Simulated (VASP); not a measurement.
Computed with PBEsol GGA, VASP's PBE PAW potentials (set 64) (plane waves; VASP 6.6.1).

VASP ran on this input.

POSCAR:
```
Rh
1
    0.0000000000     1.8595970000     1.8595970000
    1.8595970000     0.0000000000     1.8595970000
    1.8595970000     1.8595970000     0.0000000000
Rh
1
Direct
  0.0000000000   0.0000000000   0.0000000000
```

### KPOINTS
```
Automatic mesh
0
gamma
 12 12 12
0 0 0
```

### INCAR
```
ALGO  =  Normal
EDIFF  =  1E-6
ENCUT  =  300
GGA  =  PS
ISIF  =  2
ISMEAR  =  0
LASPH  =  T
LCHARG  =  F
LMAXMIX  =  4
LREAL  =  F
LWAVE  =  F
NELM  =  100
PREC  =  Accurate
SIGMA  =  0.2
SYSTEM  =  Rh
```

POTCAR, in this order: Rh_pv (PBE.64 set). Program: vasp_std.

The resulting files:

### OSZICAR
```
       N       E                     dE             d eps       ncg     rms          rms(c)
DAV:   1     0.740184610777E+02    0.74018E+02   -0.70857E+03  1630   0.992E+02
DAV:   2    -0.781562747661E+01   -0.81834E+02   -0.78026E+02  1650   0.303E+02
DAV:   3    -0.874054543804E+01   -0.92492E+00   -0.92188E+00  1839   0.370E+01
DAV:   4    -0.874509172784E+01   -0.45463E-02   -0.45461E-02  1710   0.257E+00
DAV:   5    -0.874515099737E+01   -0.59270E-04   -0.59269E-04  1829   0.265E-01    0.128E+01
DAV:   6    -0.817071563938E+01    0.57444E+00   -0.12158E+00  1644   0.167E+01    0.444E+00
DAV:   7    -0.814058850705E+01    0.30127E-01   -0.35947E-02  1857   0.251E+00    0.189E+00
DAV:   8    -0.813499245134E+01    0.55961E-02   -0.46249E-03  1647   0.113E+00    0.268E-01
DAV:   9    -0.813481107564E+01    0.18138E-03   -0.99415E-05  1869   0.159E-01    0.281E-02
DAV:  10    -0.813481737331E+01   -0.62977E-05   -0.16645E-06  1522   0.163E-02    0.390E-03
DAV:  11    -0.813481737348E+01   -0.16871E-09   -0.17459E-07   939   0.632E-03
   1 F= -.81348174E+01 E0= -.81258069E+01  d E =-.180210E-01
```

File OUTCAR:
```
------------------------ aborting loop because EDIFF is reached ----------------------------------------
  FORCE on cell =-STRESS in cart. coord.  units (eV):
  Direction    XX          YY          ZZ          XY          YZ          ZX
  --------------------------------------------------------------------------------------
  Total        1.2514616      1.2514616      1.2514616      0.0000000      0.0000000      0.0000000
  in kB      155.8983779    155.8983779    155.8983779      0.0000000      0.0000000      0.0000000
  external PRESSURE =     155.8983779 kB  Pullay stress =       0.0000000 kB
  volume of cell :       12.86
      direct lattice vectors                 reciprocal lattice vectors
     0.000000000  1.859597000  1.859597000    -0.268875461  0.268875461  0.268875461
     1.859597000  0.000000000  1.859597000     0.268875461 -0.268875461  0.268875461
     1.859597000  1.859597000  0.000000000     0.268875461  0.268875461 -0.268875461
 POSITION                                       TOTAL-FORCE (eV/Angst)
 -----------------------------------------------------------------------------------
      0.00000      0.00000      0.00000         0.000000     -0.000000      0.000000
 -----------------------------------------------------------------------------------
    total drift:                                0.000000      0.000000     -0.000000
  FREE ENERGIE OF THE ION-ELECTRON SYSTEM (eV)
  ---------------------------------------------------
  free  energy   TOTEN  =        -8.1348173735 eV

  energy  without entropy=       -8.1167963333  energy(sigma->0) =       -8.12580685
```
(Selected blocks of OUTCAR.)

File OUTCAR:
```
 val. band max:       12.9603158539   @ k =   0.3333   0.0833   0.0000

 cond. band min:      13.0890342445   @ k =   0.5000   0.4167   0.0000


 Fermi energy:        13.0299840300

 k-point     1 :       0.0000    0.0000    0.0000
  band No.  band energies     occupation
      1     -33.4231      2.00000
      2     -33.4231      2.00000
      3     -33.4231      2.00000
      4       4.4579      2.00000
      5       9.5941      2.00000
      6       9.5941      2.00000
      7       9.5941      2.00000
      8      11.9386      2.00000
      9      11.9386      2.00000
     10      28.8835      0.00000
     11      33.2507      0.00000

 k-point     2 :       0.0833    0.0000    0.0000
  band No.  band energies     occupation
      1     -33.4877      2.00000
      2     -33.4316      2.00000
      3     -33.4316      2.00000
      4       4.7540      2.00000
      5       9.4599      2.00000
      6       9.7111      2.00000
      7       9.7111      2.00000
      8      11.8726      2.00000
      9      11.8726      2.00000
     10      29.3373      0.00000
     11      33.2944      0.00000

 k-point     3 :       0.1667    0.0000    0.0000
  band No.  band energies     occupation
      1     -33.6623      2.00000
      2     -33.4547      2.00000
      3     -33.4547      2.00000
      4       5.5329      2.00000
      5       9.2246      2.00000
      6       9.9482      2.00000
      7       9.9482      2.00000
      8      11.8128      2.00000
      9      11.8128      2.00000
     10      30.3697      0.00000
     11      30.9262      0.00000

 k-point     4 :       0.2500    0.0000    0.0000
  band No.  band energies     occupation
      1     -33.8966      2.00000
      2     -33.4863      2.00000
      3     -33.4863      2.00000
      4       6.3160      2.00000
      5       9.4650      2.00000
      6       9.9940      2.00000
      7       9.9940      2.00000
      8      12.1057      2.00000
      9      12.1057      2.00000
...
```

At this cut-off the stress carries a Pulay error, which pulls relaxed volumes low.

The structure is fcc Rh from a computed database's entry, with the cell scaled to a smaller volume than at equilibrium and not relaxed. The large positive pressure comes mainly from this compression. The run is one of a series of settings (GGA = PS against the base run), some of them coarse on purpose.
